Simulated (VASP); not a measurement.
Level of theory: PBE GGA, VASP's PBE PAW potentials (set 64) (plane waves; VASP 6.6.1).

A VASP calculation is set up with these files.

**KPOINTS**
```
kpoints
0
Gamma
  4 4 4
0 0 0
```

**INCAR**
```
ALGO = Normal
EDIFF = 1E-6
EDIFFG = -0.01
ENCUT = 300
GGA = PE
IBRION = 2
ISIF = 3
ISMEAR = -1
LASPH = T
LCHARG = F
LMAXMIX = 4
LREAL = F
LWAVE = F
NELM = 100
NSW = 50
PREC = Accurate
SIGMA = 0.05
SYSTEM = Sr3Ru
```

File POSCAR:
```
Sr3Ru
1
   -2.6138860000     2.6138860000     5.8222830000
    2.6138860000    -2.6138860000     5.8222830000
    2.6138860000     2.6138860000    -5.8222830000
Sr Ru
3 1
Direct
  0.5000000000   0.5000000000   0.0000000000
  0.7500000000   0.2500000000   0.5000000000
  0.2500000000   0.7500000000   0.5000000000
  0.0000000000   0.0000000000   0.0000000000
```

POTCAR, in this order: Sr_sv Ru_pv (PBE.64 set). Program: vasp_std.

At this cut-off the stress carries a Pulay error, which pulls relaxed volumes low. Energy and stress use the plane-wave basis of the starting cell.

Q: What does the run give for the energy per atom (σ→0), volume per atom, band gap (on the k-mesh)?

A: 
```yaml
energy per atom (σ→0): -2.998 eV/atom
band gap (on the k-mesh): none (metal, semimetal or under 0.01 eV)
volume_per_atom: 31.95 Å³/atom
```

OSZICAR:
```
...
DAV:   4    -0.119999518911E+02   -0.15265E-02   -0.10387E-01  1082   0.900E-01    0.638E-01
DAV:   5    -0.119984477411E+02    0.15041E-02   -0.19755E-02   802   0.362E-01    0.167E-01
DAV:   6    -0.119986850777E+02   -0.23734E-03   -0.44548E-04   978   0.818E-02    0.114E-01
DAV:   7    -0.119988530561E+02   -0.16798E-03   -0.46426E-04  1042   0.887E-02    0.340E-02
DAV:   8    -0.119988578732E+02   -0.48171E-05   -0.68593E-05  1106   0.285E-02    0.147E-02
DAV:   9    -0.119988617872E+02   -0.39140E-05   -0.10918E-05   764   0.106E-02    0.618E-03
DAV:  10    -0.119988621947E+02   -0.40754E-06   -0.40988E-07   356   0.348E-03
  10 F= -.11998862E+02 E0= -.11993218E+02  d E =-.259867E-02
```

The structure was generated: Sr3Ru was put into an ordered model structure, which need not be its known phase. This run relaxes it. Symmetry was kept, so distortions that lower it aren't found. The k-mesh is coarse (spacing up to 0.42 per Å, 2π included), so the numbers may not be converged in it. The run is one of a series of settings (EDIFFG = -0.01, IBRION = 2, ISIF = 3, NSW = 50 against the base run), some of them coarse on purpose.
